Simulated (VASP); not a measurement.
Method: PBEsol GGA, VASP's PBE PAW potentials (set 64) (plane waves; VASP).

VASP ran on this input.

**KPOINTS**
```
Automatic mesh
0
Gamma
9 9 9
0 0 0
```

### POSCAR
```
InTe
1
    0.0000000000     3.1198300000     3.1198300000
    3.1198300000     0.0000000000     3.1198300000
    3.1198300000     3.1198300000     0.0000000000
In Te
1 1
Direct
  0.0000000000   0.0000000000   0.0000000000
  0.5000000000   0.5000000000   0.5000000000
```

**INCAR**
```
! general
SYSTEM  = InTe
PREC    = Accurate
ENCUT   = 400   ! plane-wave cut-off (eV)
LREAL   = .False.   ! projection in real space or not
LASPH   = .True.

! electronic loop
EDIFF   = 1E-6
NELM    = 100
ALGO    = Normal   ! blocked Davidson
LMAXMIX = 4   ! l cut-off of mixed one-centre charges

! smearing
ISMEAR  = 1   ! Methfessel-Paxton
SIGMA   = 0.1

! functional
GGA     = PS   ! PBEsol

! ions
IBRION  = 2   ! conjugate gradients
NSW     = 60   ! most ionic steps
ISIF    = 3
EDIFFG  = -0.01   ! ionic stop

! output
LWAVE   = .False.
LCHARG  = .False.
```

POTCAR, in this order: In_d Te (PBE.64 set). Program: vasp_std.

Output of the run:

### OSZICAR
```
       N       E                     dE             d eps       ncg     rms          rms(c)
DAV:   1     0.110718376531E+03    0.11072E+03   -0.74231E+03   910   0.122E+03
DAV:   2     0.808594864434E+00   -0.10991E+03   -0.10779E+03   955   0.298E+02
DAV:   3    -0.693116330795E+01   -0.77398E+01   -0.76561E+01  1180   0.848E+01
DAV:   4    -0.714045285942E+01   -0.20929E+00   -0.20913E+00  1204   0.158E+01
DAV:   5    -0.714511136321E+01   -0.46585E-02   -0.46584E-02  1216   0.192E+00    0.489E+00
DAV:   6    -0.707040604799E+01    0.74705E-01   -0.16693E-01  1224   0.747E+00    0.289E+00
DAV:   7    -0.706566517563E+01    0.47409E-02   -0.46292E-02  1268   0.273E+00    0.824E-01
DAV:   8    -0.706513614500E+01    0.52903E-03   -0.56826E-03  1162   0.121E+00    0.116E-01
DAV:   9    -0.706516507897E+01   -0.28934E-04   -0.33120E-04  1125   0.277E-01    0.603E-02
DAV:  10    -0.706517275672E+01   -0.76778E-05   -0.21789E-05  1256   0.483E-02    0.401E-02
DAV:  11    -0.706517316739E+01   -0.41067E-06   -0.78383E-06  1025   0.444E-02
   1 F= -.70651732E+01 E0= -.70650942E+01  d E =-.706517E+01
       N       E                     dE             d eps       ncg     rms          rms(c)
DAV:   1    -0.745513725926E+01   -0.38996E+00   -0.94473E+00  1155   0.572E+01    0.403E+00
DAV:   2    -0.712724444047E+01    0.32789E+00   -0.77655E-01  1120   0.214E+01    0.134E+00
DAV:   3    -0.707756000829E+01    0.49684E-01   -0.15543E-01  1170   0.773E+00    0.578E-01
DAV:   4    -0.707622813413E+01    0.13319E-02   -0.55441E-03   975   0.623E-01    0.356E-01
DAV:   5    -0.707595829976E+01    0.26983E-03   -0.48892E-04  1397   0.357E-01    0.197E-01
DAV:   6    -0.707592964429E+01    0.28655E-04   -0.22245E-04  1208   0.159E-01    0.400E-02
DAV:   7    -0.707592301956E+01    0.66247E-05   -0.18074E-05  1086   0.385E-02    0.929E-03
DAV:   8    -0.707592226097E+01    0.75859E-06   -0.13193E-06   805   0.949E-03
   2 F= -.70759223E+01 E0= -.70760383E+01  d E =-.107491E-01
       N       E                     dE             d eps       ncg     rms          rms(c)
DAV:   1    -0.709533855944E+01   -0.19416E-01   -0.49226E-01  1165   0.141E+01    0.830E-01
DAV:   2    -0.707967862543E+01    0.15660E-01   -0.33702E-02  1115   0.406E+00    0.310E-01
DAV:   3    -0.707696761115E+01    0.27110E-02   -0.90668E-03  1195   0.188E+00    0.952E-02
DAV:   4    -0.707690812878E+01    0.59482E-04   -0.25729E-04   955   0.151E-01    0.692E-02
DAV:   5    -0.707688262180E+01    0.25507E-04   -0.20032E-05  1329   0.472E-02    0.446E-02
DAV:   6    -0.707687412266E+01    0.84991E-05   -0.10800E-05  1223   0.360E-02    0.415E-03
DAV:   7    -0.707687411164E+01    0.11021E-07   -0.79502E-07   555   0.176E-02
   3 F= -.70768741E+01 E0= -.70769330E+01  d E =-.117009E-01
```

**OUTCAR**
```
------------------------ aborting loop because EDIFF is reached ----------------------------------------
  FORCE on cell =-STRESS in cart. coord.  units (eV):
  Direction    XX          YY          ZZ          XY          YZ          ZX
  --------------------------------------------------------------------------------------
  Total        0.0015232      0.0015232      0.0015232      0.0000000      0.0000000     -0.0000000
  in kB        0.0416746      0.0416746      0.0416746      0.0000000      0.0000000     -0.0000000
  external PRESSURE =       0.0416746 kB  Pullay stress =       0.0000000 kB
  volume of cell :       58.56
      direct lattice vectors                 reciprocal lattice vectors
    -0.000000000  3.082153144  3.082153144    -0.162224256  0.162224256  0.162224256
     3.082153144  0.000000000  3.082153144     0.162224256 -0.162224256  0.162224256
     3.082153144  3.082153144  0.000000000     0.162224256  0.162224256 -0.162224256
  FREE ENERGIE OF THE ION-ELECTRON SYSTEM (eV)
  ---------------------------------------------------
  free  energy   TOTEN  =        -7.0768741116 eV

  energy  without entropy=       -7.0770507605  energy(sigma->0) =       -7.07693299

 reached required accuracy - stopping structural energy minimisation
```
(Selected blocks of OUTCAR.)

### CONTCAR
```
InTe
   1.00000000000000
    -0.0000000000000000    3.0821531440041743    3.0821531440041747
     3.0821531440041747    0.0000000000000000    3.0821531440041747
     3.0821531440041747    3.0821531440041743    0.0000000000000000
  In              Te
     1     1
Direct
     0.0000000000000000    0.0000000000000000    0.0000000000000000
     0.5000000000000000    0.5000000000000000    0.5000000000000000
```

Energy and stress use the plane-wave basis of the starting cell.

The structure comes from a computed database's InTe entry (Fm-3m); how it stands against other phases isn't given here. This run relaxes it. Symmetry was kept, so distortions that lower it aren't found. The electron count is odd and the run is not spin-polarised, which forces a metal.
